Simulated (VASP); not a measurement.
## Si63P (a cell with a defect): hyperfine couplings with LDA

The system is Si63P (a cell with a defect).

```xyz
64
Lattice="11.0792 0.0000 0.0000 0.0000 11.0792 0.0000 0.0000 0.0000 10.6943" Properties=species:S:1:pos:R:3 pbc="T T T"
P     0.0000    0.0000    0.0000
Si    0.0000    2.7698    2.6736
Si    2.7698    0.0000    2.6736
Si    2.7698    2.7698    0.0000
Si    1.3849    1.3849    1.3368
Si    1.3849    4.1547    4.0104
Si    4.1547    1.3849    4.0104
Si    4.1547    4.1547    1.3368
Si    0.0000    0.0000    5.3471
Si    0.0000    2.7698    8.0207
Si    2.7698    0.0000    8.0207
Si    2.7698    2.7698    5.3471
Si    1.3849    1.3849    6.6839
Si    1.3849    4.1547    9.3575
Si    4.1547    1.3849    9.3575
Si    4.1547    4.1547    6.6839
Si    0.0000    5.5396    0.0000
Si    0.0000    8.3094    2.6736
Si    2.7698    5.5396    2.6736
Si    2.7698    8.3094    0.0000
Si    1.3849    6.9245    1.3368
Si    1.3849    9.6943    4.0104
Si    4.1547    6.9245    4.0104
Si    4.1547    9.6943    1.3368
Si    0.0000    5.5396    5.3471
Si    0.0000    8.3094    8.0207
Si    2.7698    5.5396    8.0207
Si    2.7698    8.3094    5.3471
Si    1.3849    6.9245    6.6839
Si    1.3849    9.6943    9.3575
Si    4.1547    6.9245    9.3575
Si    4.1547    9.6943    6.6839
Si    5.5396    0.0000    0.0000
Si    5.5396    2.7698    2.6736
Si    8.3094    0.0000    2.6736
Si    8.3094    2.7698    0.0000
Si    6.9245    1.3849    1.3368
Si    6.9245    4.1547    4.0104
Si    9.6943    1.3849    4.0104
Si    9.6943    4.1547    1.3368
Si    5.5396    0.0000    5.3471
Si    5.5396    2.7698    8.0207
Si    8.3094    0.0000    8.0207
Si    8.3094    2.7698    5.3471
Si    6.9245    1.3849    6.6839
Si    6.9245    4.1547    9.3575
Si    9.6943    1.3849    9.3575
Si    9.6943    4.1547    6.6839
Si    5.5396    5.5396    0.0000
Si    5.5396    8.3094    2.6736
Si    8.3094    5.5396    2.6736
Si    8.3094    8.3094    0.0000
Si    6.9245    6.9245    1.3368
Si    6.9245    9.6943    4.0104
Si    9.6943    6.9245    4.0104
Si    9.6943    9.6943    1.3368
Si    5.5396    5.5396    5.3471
Si    5.5396    8.3094    8.0207
Si    8.3094    5.5396    8.0207
Si    8.3094    8.3094    5.3471
Si    6.9245    6.9245    6.6839
Si    6.9245    9.6943    9.3575
Si    9.6943    6.9245    9.3575
Si    9.6943    9.6943    6.6839
```

The cell was built by a generator and needn't be a form met in nature.

- Program: VASP 6.6.1
- Task: hyperfine couplings
- Functional: LDA
- Potentials or basis: VASP PAW LDA potentials, release 64 (P, Si)
- Cutoff: 350 eV
- k mesh: 1 × 1 × 1
- Occupations: gaussian, width 0.02 eV
- Spin: collinear spin, ferromagnetic start
- Fixed moment: 1 μB
- Strain par: 0.02
- Further INCAR settings: ALGO = Fast; EDIFF = 1e-07

| Item | Value |
| --- | --- |
| Pressure | -3.3 GPa |
| Largest force | 0.192 eV/Å |
| Net moment | 1.00 μB per cell |
| Site moments | P +0.02; Si +0.00, +0.01 μB |
| Valence electrons inside the program's atomic spheres | P 2.50; Si 1.69, 1.66, 1.70 |

Forces in eV/Å, atoms in the order of the input:
```
P    0.000  0.000  0.000
Si  -0.161 -0.052 -0.077
Si  -0.052 -0.161 -0.077
Si  -0.040 -0.040 -0.117
Si   0.111  0.111  0.003
Si   0.159 -0.099 -0.043
Si  -0.099  0.159 -0.043
Si  -0.052 -0.052  0.127
Si   0.000  0.000  0.000
Si   0.161 -0.052  0.077
Si  -0.052  0.161  0.077
Si  -0.005 -0.005 -0.010
Si   0.024  0.024 -0.012
Si   0.021 -0.021 -0.009
Si  -0.021  0.021 -0.009
Si  -0.007 -0.007  0.012
Si   0.000  0.000  0.000
Si   0.161  0.052 -0.077
Si   0.012 -0.007 -0.037
Si  -0.040  0.040  0.117
Si   0.021  0.021  0.009
Si   0.024 -0.024  0.012
Si  -0.007  0.007 -0.012
Si  -0.021 -0.021  0.009
Si   0.000  0.000  0.000
Si  -0.161  0.052  0.077
Si   0.012  0.007  0.037
Si  -0.005  0.005  0.010
Si   0.159  0.099  0.043
Si   0.111 -0.111 -0.003
Si  -0.052  0.052 -0.127
Si  -0.099 -0.159  0.043
Si   0.000  0.000  0.000
Si  -0.007  0.012 -0.037
Si   0.052  0.161 -0.077
Si   0.040 -0.040  0.117
Si   0.021  0.021  0.009
Si   0.007 -0.007 -0.012
Si  -0.024  0.024  0.012
Si  -0.021 -0.021  0.009
Si   0.000  0.000  0.000
Si   0.007  0.012  0.037
Si   0.052 -0.161  0.077
Si   0.005 -0.005  0.010
Si   0.099  0.159  0.043
Si   0.052 -0.052 -0.127
Si  -0.111  0.111 -0.003
Si  -0.159 -0.099  0.043
Si   0.000  0.000  0.000
Si   0.007 -0.012 -0.037
Si  -0.012  0.007 -0.037
Si   0.040  0.040 -0.117
Si   0.052  0.052  0.127
Si   0.099 -0.159 -0.043
Si  -0.159  0.099 -0.043
Si  -0.111 -0.111  0.003
Si   0.000  0.000  0.000
Si  -0.007 -0.012  0.037
Si  -0.012 -0.007  0.037
Si   0.005  0.005 -0.010
Si   0.007  0.007  0.012
Si   0.021 -0.021 -0.009
Si  -0.021  0.021 -0.009
Si  -0.024 -0.024 -0.012
```

Stress tensor (GPa, compression positive):
```
-4.07  0.00  0.00
 0.00 -4.07  0.00
 0.00  0.00 -1.67
```

Hyperfine coupling, principal values (MHz):
```csv
atom,values
1 P,"36.2, 36.2, 36.6"
2 Si,"1.5, 1.4, 1.5"
3 Si,"1.5, 1.4, 1.5"
4 Si,"1.8, 1.8, 2.0"
5 Si,"0.5, 0.4, 1.7"
6 Si,"0.6, 0.5, 0.8"
7 Si,"0.6, 0.5, 0.8"
8 Si,"0.3, 0.2, 0.7"
9 Si,"1.9, 1.9, 1.9"
10 Si,"1.5, 1.4, 1.5"
11 Si,"1.5, 1.4, 1.5"
12 Si,"0.5, 0.5, 0.6"
13 Si,"0.1, 0.0, 0.3"
14 Si,"0.3, 0.3, 0.6"
15 Si,"0.3, 0.3, 0.6"
16 Si,"-0.1, 0.0, -0.1"
17 Si,"2.3, 2.3, 2.3"
18 Si,"1.5, 1.4, 1.5"
19 Si,"2.4, 2.3, 2.4"
20 Si,"1.8, 1.8, 2.0"
21 Si,"0.3, 0.3, 0.6"
22 Si,"0.1, 0.0, 0.3"
23 Si,"-0.1, 0.0, -0.1"
24 Si,"0.3, 0.3, 0.6"
25 Si,"10.9, 10.8, 10.9"
26 Si,"1.5, 1.4, 1.5"
27 Si,"2.4, 2.3, 2.4"
28 Si,"0.5, 0.5, 0.6"
29 Si,"0.6, 0.5, 0.8"
30 Si,"0.5, 0.4, 1.7"
31 Si,"0.3, 0.2, 0.7"
32 Si,"0.6, 0.5, 0.8"
33 Si,"2.3, 2.3, 2.3"
34 Si,"2.4, 2.3, 2.4"
35 Si,"1.5, 1.4, 1.5"
36 Si,"1.8, 1.8, 2.0"
37 Si,"0.3, 0.3, 0.6"
38 Si,"-0.1, 0.0, -0.1"
39 Si,"0.1, 0.0, 0.3"
40 Si,"0.3, 0.3, 0.6"
41 Si,"10.9, 10.8, 10.9"
42 Si,"2.4, 2.3, 2.4"
43 Si,"1.5, 1.4, 1.5"
44 Si,"0.5, 0.5, 0.6"
45 Si,"0.6, 0.5, 0.8"
46 Si,"0.3, 0.2, 0.7"
47 Si,"0.5, 0.4, 1.7"
48 Si,"0.6, 0.5, 0.8"
49 Si,"13.0, 13.0, 13.2"
50 Si,"2.4, 2.3, 2.4"
51 Si,"2.4, 2.3, 2.4"
52 Si,"1.8, 1.8, 2.0"
53 Si,"0.3, 0.2, 0.7"
54 Si,"0.6, 0.5, 0.8"
55 Si,"0.6, 0.5, 0.8"
56 Si,"0.5, 0.4, 1.7"
57 Si,"1.6, 1.6, 1.7"
58 Si,"2.4, 2.3, 2.4"
59 Si,"2.4, 2.3, 2.4"
60 Si,"0.5, 0.5, 0.6"
61 Si,"-0.1, 0.0, -0.1"
62 Si,"0.3, 0.3, 0.6"
63 Si,"0.3, 0.3, 0.6"
64 Si,"0.1, 0.0, 0.3"
```

Run time: 40 min on 1 thread of Intel(R) Xeon(R) Platinum 8259CL CPU @ 2.50GHz (Skylake/Cascade Lake) (shared host), peak memory 0.65 GiB.

Caveat: the total moment is fixed, so each spin has its own Fermi level.
